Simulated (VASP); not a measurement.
Data:

```xyz
3
Lattice="0.0000 3.4054 3.4054 3.4054 0.0000 3.4054 3.4054 3.4054 0.0000" Properties=species:S:1:pos:R:3 pbc="T T T"
Mg     1.7027     1.7027     1.7027
Mg     5.1081     5.1081     5.1081
Sn     6.8108     3.4054     3.4054
```

All values below come from PBE GGA, VASP's PBE PAW potentials (set 64) (plane waves; VASP). Run with 480 eV cut-off, 8×8×8 Γ-centred mesh, first-order Methfessel-Paxton smearing of 0.10 eV, potentials Mg Sn_d.

Each row applies one change to this cell, which is practically free of stress at these settings; at a fixed cut-off the stress holds a Pulay part, so it need not integrate to ΔE exactly. Stress is in GPa, positive when the cell is compressed.

| change | ΔE (meV/atom) | σxx | σyy | σzz | largest shear component, with its sign (GPa) |
|---|---|---|---|---|---|
| none | 0.0 | 0.00 | 0.00 | 0.00 | 0.00 |
| isotropic strain of -4.0 % | 54.8 | 6.49 | 6.49 | 6.49 | 0.00 |
| isotropic strain of -2.0 % | 12.6 | 2.82 | 2.82 | 2.82 | 0.00 |
| biaxial strain of +4.0 % in the yz plane | 23.3 | -1.83 | -3.16 | -3.16 | 0.00 |

Failed runs are left out, and for metals the shear rows, which the mesh's noise covers.

The compound is Mg2Sn in the antifluorite structure.
